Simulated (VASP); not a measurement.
These are PBE GGA, VASP's PBE PAW potentials (set 64) (plane waves; VASP) values and carry that method's errors.

The input files of a VASP run:

### INCAR
```
SYSTEM=Ir(111) slab
PREC=Normal; ENCUT=400; LREAL=F
LASPH=T
EDIFF=1E-5; NELM=100; NELMIN=4
ALGO=Normal; LMAXMIX=6
ISMEAR=1; SIGMA=0.1
GGA=PE
IBRION=2; NSW=50; ISIF=2
EDIFFG=-0.03
LWAVE=T; LCHARG=F
DIPOL=0.5 0.5 0.5
LDIPOL=T; IDIPOL=3
```

**POSCAR**
```
Ir(111) slab
1
    2.7377969643     0.0000000000     0.0000000000
   -1.3688984821     2.3710016018    -0.0000000000
   -0.0000000000    -0.0000000000    26.3013438851
Ir
5
Direct
  0.6666670000   0.3333330000   0.3300160000
  0.3333330000   0.6666670000   0.4150080000
  0.0000000000   0.0000000000   0.5000000000
  0.6666670000   0.3333330000   0.5849920000
  0.3333330000   0.6666670000   0.6699840000
```

KPOINTS:
```
Automatic mesh
0
Gamma
12 12 1
0 0 0
```

POTCAR, in this order: Ir (PBE.64 set). Program: vasp_std.

Unless said otherwise, spin-orbit coupling is left out, though it shifts the bands of the heavy elements here.

Predict the energy per atom (σ→0), band gap (on the k-mesh).

- energy per atom (σ→0) = -818.5 kJ/mol-atom
- band gap (on the k-mesh) = none (metal, semimetal or under 0.01 eV)

OSZICAR:
```
...
DAV:   2    -0.424195438402E+02   -0.13851E-01   -0.13020E-01  1604   0.336E+00    0.626E-01
DAV:   3    -0.424162215328E+02    0.33223E-02   -0.43151E-02  1806   0.193E+00    0.560E-01
DAV:   4    -0.424151882641E+02    0.10333E-02   -0.19831E-03  1576   0.386E-01    0.435E-01
DAV:   5    -0.424145325064E+02    0.65576E-03   -0.35016E-03  1694   0.514E-01    0.264E-01
DAV:   6    -0.424138222694E+02    0.71024E-03   -0.40171E-03  1707   0.618E-01    0.604E-02
DAV:   7    -0.424138343583E+02   -0.12089E-04   -0.30850E-04  1400   0.166E-01    0.387E-02
DAV:   8    -0.424138263532E+02    0.80051E-05   -0.52025E-05  1188   0.535E-02
   5 F= -.42413826E+02 E0= -.42413432E+02  d E =-.704489E-02
```

The cell is a thin slab with vacuum, built from Ir (fcc): (111) face. VASP warned that the highest band is occupied, so more bands are needed.
